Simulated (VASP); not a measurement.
**AgF in VASP 6.6.1, single-point calculation**

INCAR

```
NSW = 0
LWAVE = .FALSE.
TIME = 0.1
PREC = Accurate
IBRION = -1
EDIFF = 1E-7
NBANDS = 16
NELM = 88
ENCUT = 520
SIGMA = 0.02
ISIF = 2
ALGO = Damped
LCHARG = .FALSE.
MAXMIX = 10
ISMEAR = -1
LASPH = .TRUE.
GGA = PE
LREAL = .FALSE.
```

KPOINTS

```
KPOINTS created by Atomic Simulation Environment
0
Gamma
8 8 8
0 0 0
```

POSCAR

```
Ag F
 1.0000000000000000
     0.0000000000000000    2.7811487367000001    2.7811487367000001
     2.7811487367000001    0.0000000000000000    2.7811487367000001
     2.7811487367000001    2.7811487367000001    0.0000000000000000
 Ag  F
   1   1
Cartesian
  0.0000000000000000  0.0000000000000000  0.0000000000000000
  1.3905743683499998  1.3905743683499998  1.3905743683499998
```

The recommended PBE PAW datasets give the neutral cell 18 valence electrons.

Command

```
mpirun -np 1 vasp_std
```

OSZICAR

```
N       E                     dE             d eps       ncg     rms           ort
DAV:   1     0.175295240915E+03    0.17530E+03   -0.95472E+03   464   0.111E+03
DAV:   2     0.883896435674E+01   -0.16646E+03   -0.15103E+03   464   0.314E+02
DAV:   3    -0.584869026497E+01   -0.14688E+02   -0.14170E+02   464   0.975E+01
DAV:   4    -0.721393193330E+01   -0.13652E+01   -0.13551E+01   464   0.322E+01
DAV:   5    -0.730727086835E+01   -0.93339E-01   -0.92937E-01   464   0.882E+00
SDA:   6    -0.419633297043E+01    0.31109E+01   -0.98847E+00   464   0.988E+01   0.000E+00
DMP:   7    -0.505834540880E+01   -0.86201E+00   -0.98517E+00   464   0.519E+01   0.735E+01
DMP:   8    -0.580739206202E+01   -0.74905E+00   -0.46802E+00   464   0.144E+01   0.510E+01
DMP:   9    -0.608112544702E+01   -0.27373E+00   -0.86385E-01   464   0.384E+00   0.756E+00
DMP:  10    -0.607785211715E+01    0.32733E-02   -0.11645E-01   464   0.725E+00  -0.958E+00
...
DMP:  37    -0.628734365511E+01   -0.11359E-05   -0.13275E-05   464   0.698E-05   0.992E-05
DMP:  38    -0.628734468890E+01   -0.10338E-05   -0.84766E-06   464   0.316E-05   0.837E-05
DMP:  39    -0.628734527517E+01   -0.58626E-06   -0.37938E-06   464   0.118E-05   0.412E-05
DMP:  40    -0.628734549496E+01   -0.21979E-06   -0.15245E-06   464   0.773E-06   0.119E-05
DMP:  41    -0.628734558256E+01   -0.87601E-07   -0.12050E-06   464   0.907E-06   0.470E-06
DMP:  42    -0.628734568783E+01   -0.10527E-06   -0.14147E-06   464   0.879E-06   0.844E-06
DMP:  43    -0.628734582680E+01   -0.13897E-06   -0.13313E-06   464   0.620E-06   0.112E-05
DMP:  44    -0.628734595660E+01   -0.12980E-06   -0.94632E-07   464   0.337E-06   0.961E-06
DMP:  45    -0.628734604707E+01   -0.90477E-07   -0.55018E-07   464   0.168E-06   0.602E-06
   1 F= -.62873460E+01 E0= -.62873459E+01  d E =-.288865E-06
```

From OUTCAR

```
k-points           NKPTS =     29   k-points in BZ     NKDIM =     29   number of bands    NBANDS=     16

   NELECT =      18.0000    total number of electrons

   dimension x,y,z NGX =    30 NGY =   30 NGZ =   30
   dimension x,y,z NGXF=    60 NGYF=   60 NGZF=   60

  energy-cutoff  :      520.00
  volume of cell :       43.02
      direct lattice vectors                 reciprocal lattice vectors
     0.000000000  2.781148737  2.781148737    -0.179781827  0.179781827  0.179781827
     2.781148737  0.000000000  2.781148737     0.179781827 -0.179781827  0.179781827
     2.781148737  2.781148737  0.000000000     0.179781827  0.179781827 -0.179781827

 k-points in reciprocal lattice and weights: KPOINTS created by Atomic Simulation Env
   0.00000000  0.00000000  0.00000000       0.002
   0.12500000  0.00000000  0.00000000       0.016
   0.25000000  0.00000000  0.00000000       0.016
   0.37500000  0.00000000  0.00000000       0.016
   0.50000000  0.00000000  0.00000000       0.008
   0.12500000  0.12500000  0.00000000       0.012
   0.25000000  0.12500000  0.00000000       0.047
   0.37500000  0.12500000  0.00000000       0.047
   ...

 E-fermi :   0.4171

 k-point     1 :       0.0000    0.0000    0.0000
  band No.  band energies     occupation
      1     -21.0711      2.00000
      2      -3.4006      2.00000
      3      -3.4006      2.00000
      4      -3.4006      2.00000
      5      -0.9735      2.00000
      6      -0.9735      2.00000
      7       0.1995      1.99996
      8       0.1995      1.99996
      9       0.1995      1.99996
     10       0.5917      0.00032
     11      12.6992      0.00000
     12      12.6992      0.00000
     13      12.6992      0.00000
     14      16.9755      0.00000
     15      17.3805      0.00000
     16      17.3896      0.00000

 k-point     2 :       0.1250    0.0000    0.0000
  band No.  band energies     occupation
      1     -21.0657      2.00000
      2      -3.4350      2.00000
      3      -3.3745      2.00000
      4      -3.3745      2.00000
      5      -0.9805      2.00000
      6      -0.9805      2.00000
      7      -0.0207      2.00000
      8       0.1714      1.99999
      9       0.1714      1.99999
     10       1.0398      0.00000
     11      11.3496      0.00000
     12      12.6830      0.00000
     13      12.6830      0.00000
     14      16.0923      0.00000
     15      17.1514      0.00000
     16      18.0294      0.00000

 k-point     3 :       0.2500    0.0000    0.0000
  band No.  band energies     occupation
      1     -21.0510      2.00000
      2      -3.4631      2.00000
      3      -3.3140      2.00000
      4      -3.3140      2.00000
      5      -0.9766      2.00000
      6      -0.9766      2.00000
      7      -0.4083      2.00000
      8       0.0856      2.00000
      9       0.0856      2.00000
     10       2.0473      0.00000
     11       9.1556      0.00000
     12      12.5853      0.00000
     13      12.5853      0.00000
     14      15.2285      0.00000
     15      16.8573      0.00000
     16      16.9320      0.00000

 ...

  Total       -0.5334513     -0.5334513     -0.5334513     -0.0000000     -0.0000000      0.0000000
  in kB      -19.8656478    -19.8656478    -19.8656478     -0.0000000     -0.0000000      0.0000000
  external PRESSURE =     -19.8656478 kB  Pullay stress =       0.0000000 kB

 POSITION                                       TOTAL-FORCE (eV/Angst)
 -----------------------------------------------------------------------------------
      0.00000      0.00000      0.00000         0.000000      0.000000      0.000000
      1.39057      1.39057      1.39057        -0.000000     -0.000000     -0.000000
 -----------------------------------------------------------------------------------
    total drift:                               -0.000000     -0.000000     -0.000000

  FREE ENERGIE OF THE ION-ELECTRON SYSTEM (eV)
  ---------------------------------------------------
  free  energy   TOTEN  =        -6.2873460471 eV

  energy  without entropy=       -6.2873457582  energy(sigma->0) =       -6.28734590
```

It converged. Results: gap between bands v and c on the k mesh 0.39 eV; least direct gap on the k mesh 0.39 eV; pressure -2.0 GPa. Band v is the last that the valence electrons fill when counted band by band, and c is the next.

On sound settings PBE gives a gap of 0.39 eV on its mesh and a pressure of -2.0 GPa for the intended cell.

The run took about 36 s on one core of a shared host (Intel Xeon Platinum 8488C) and held 0.18 GiB at most.
